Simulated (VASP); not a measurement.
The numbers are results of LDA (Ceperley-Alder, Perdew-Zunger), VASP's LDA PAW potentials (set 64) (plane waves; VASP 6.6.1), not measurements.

VASP ran on this input.

File KPOINTS:
```
Regular mesh
0
G
  13 13 13
0 0 0
```

INCAR:
```
# general
SYSTEM  = As
PREC    = Accurate
ENCUT   = 500
LREAL   = .False.
LASPH   = .True.
SYMPREC = 1E-4

# electronic loop
EDIFF   = 1E-6
NELM    = 100
ALGO    = Normal
LMAXMIX = 4

# smearing
ISMEAR  = 1
SIGMA   = 0.1

# ions
IBRION  = 2
NSW     = 40
ISIF    = 3
EDIFFG  = -0.02
PSTRESS = 450

# output
LWAVE   = .False.
LCHARG  = .False.
```

**POSCAR**
```
As
1
    3.0583487059    -1.7666849382    -0.1235200264
    3.0583487059     1.7666849382    -0.1235200264
    2.1558893633     0.0000000000     2.8003622227
As
2
Direct
  0.2500013932   0.2500013932   0.2500013944
  0.7499986068   0.7499986068   0.7499986056
```

POTCAR, in this order: As (LDA.64 set). Program: vasp_std.

What VASP printed:

OSZICAR:
```
       N       E                     dE             d eps       ncg     rms          rms(c)
DAV:   1     0.285752096640E+02    0.28575E+02   -0.45079E+03  4174   0.929E+02
DAV:   2    -0.910622578836E+01   -0.37681E+02   -0.36508E+02  6132   0.129E+02
DAV:   3    -0.101409589051E+02   -0.10347E+01   -0.10218E+01  4921   0.249E+01
DAV:   4    -0.101456534081E+02   -0.46945E-02   -0.46849E-02  5627   0.159E+00
DAV:   5    -0.101456608049E+02   -0.73968E-05   -0.73970E-05  4907   0.499E-02    0.502E+00
DAV:   6    -0.101044494350E+02    0.41211E-01   -0.84985E-03  4530   0.682E-01    0.300E+00
DAV:   7    -0.100832208741E+02    0.21229E-01   -0.15720E-02  4330   0.957E-01    0.768E-02
DAV:   8    -0.100831500010E+02    0.70873E-04   -0.23268E-04  4755   0.120E-01    0.202E-02
DAV:   9    -0.100831515313E+02   -0.15302E-05   -0.78367E-06  5577   0.203E-02    0.103E-02
DAV:  10    -0.100831512372E+02    0.29405E-06   -0.12768E-06  2784   0.766E-03
   1 F= -.13193991E+01 E0= -.13192494E+01  d E =-.131940E+01
       N       E                     dE             d eps       ncg     rms          rms(c)
DAV:   1    -0.837406344361E+01    0.17091E+01   -0.18859E+01  4771   0.298E+01    0.534E+00
DAV:   2    -0.796533398535E+01    0.40873E+00   -0.26672E-01  4623   0.417E+00    0.270E+00
DAV:   3    -0.777559449436E+01    0.18974E+00   -0.30263E-01  4668   0.352E+00    0.811E-01
DAV:   4    -0.777487899898E+01    0.71550E-03   -0.17009E-03  4606   0.396E-01    0.288E-01
DAV:   5    -0.777446062902E+01    0.41837E-03   -0.40717E-04  4811   0.151E-01    0.246E-02
DAV:   6    -0.777445687110E+01    0.37579E-05   -0.35116E-06  4755   0.235E-02    0.241E-02
DAV:   7    -0.777445678118E+01    0.89919E-07   -0.15466E-07  2379   0.324E-03
   2 F= -.73583455E+00 E0= -.73541841E+00  d E =0.583565E+00
       N       E                     dE             d eps       ncg     rms          rms(c)
DAV:   1    -0.998822183717E+01   -0.22138E+01   -0.87655E+00  4595   0.182E+01    0.326E+00
DAV:   2    -0.978314786959E+01    0.20507E+00   -0.13916E-01  4300   0.313E+00    0.187E+00
DAV:   3    -0.968401064834E+01    0.99137E-01   -0.18130E-01  4473   0.265E+00    0.324E-01
DAV:   4    -0.968392057978E+01    0.90069E-04   -0.71524E-04  4426   0.271E-01    0.278E-01
DAV:   5    -0.968364037181E+01    0.28021E-03   -0.10520E-04  4293   0.931E-02    0.322E-02
DAV:   6    -0.968363234595E+01    0.80259E-05   -0.11969E-05  4581   0.241E-02    0.242E-02
DAV:   7    -0.968363246339E+01   -0.11743E-06   -0.17844E-07  2231   0.416E-03
   3 F= -.14098450E+01 E0= -.14096927E+01  d E =-.904458E-01
       N       E                     dE             d eps       ncg     rms          rms(c)
DAV:   1    -0.965906443130E+01    0.24568E-01   -0.34016E-03  4388   0.370E-01    0.682E-02
DAV:   2    -0.965899014823E+01    0.74283E-04   -0.50593E-05  4268   0.589E-02    0.377E-02
DAV:   3    -0.965895491430E+01    0.35234E-04   -0.65864E-05  4475   0.503E-02    0.771E-03
DAV:   4    -0.965895490640E+01    0.79003E-08   -0.21340E-07  2222   0.489E-03
   4 F= -.14101377E+01 E0= -.14099881E+01  d E =-.907385E-01
```

File OUTCAR:
```
------------------------ aborting loop because EDIFF is reached ----------------------------------------
  FORCE on cell =-STRESS in cart. coord.  units (eV):
  Direction    XX          YY          ZZ          XY          YZ          ZX
  --------------------------------------------------------------------------------------
  Total        8.2282038      8.2296506      8.2294945      0.0000000      0.0000000     -0.0004647
  in kB      448.8754686    448.9543965    448.9458840      0.0000000      0.0000000     -0.0253501
  external PRESSURE =      -1.0747503 kB  Pullay stress =     450.0000000 kB
  volume of cell :       29.37
      direct lattice vectors                 reciprocal lattice vectors
     2.997205917 -1.731392396 -0.121067271     0.161790867 -0.288784912 -0.124554351
     2.997205917  1.731392396 -0.121067271     0.161790867  0.288784912 -0.124554351
     2.112774499  0.000000000  2.744405282     0.014274553  0.000000000  0.353388436
 POSITION                                       TOTAL-FORCE (eV/Angst)
 -----------------------------------------------------------------------------------
      2.02681      0.00000      0.62557         0.000000      0.000000      0.000000
      6.08038      0.00000      1.87670        -0.000000      0.000000     -0.000000
 -----------------------------------------------------------------------------------
    total drift:                               -0.000000      0.000000     -0.000000
  FREE ENERGIE OF THE ION-ELECTRON SYSTEM (eV)
  ---------------------------------------------------
  free  energy   TOTEN  =        -9.6589549064 eV

  energy  without entropy=       -9.6585060342  energy(sigma->0) =       -9.65880528
  enthalpy is  TOTEN    =        -1.4101376852 eV   P V=        8.2488172213

 reached required accuracy - stopping structural energy minimisation
```
(Selected blocks of OUTCAR.)

**CONTCAR**
```
As
   1.00000000000000
     2.9972059165780576   -1.7313923956529844   -0.1210672709022101
     2.9972059165780576    1.7313923956529844   -0.1210672709022101
     2.1127744994218487    0.0000000000000000    2.7444052815941173
  As
     2
Direct
     0.2500013932000016    0.2500013932000016    0.2500013944000017
     0.7499986067999984    0.7499986067999984    0.7499986055999983
```

Energy and stress use the plane-wave basis of the starting cell.

The crystal is arsenic in the two-atom rhombohedral cell of the A7 structure, but with the atoms at u = 0.25 and an angle close to 60° it is in effect simple cubic, at the start and at the end. This run relaxes it under an external pressure of 45 GPa. Symmetry was kept, so distortions that lower it aren't found.
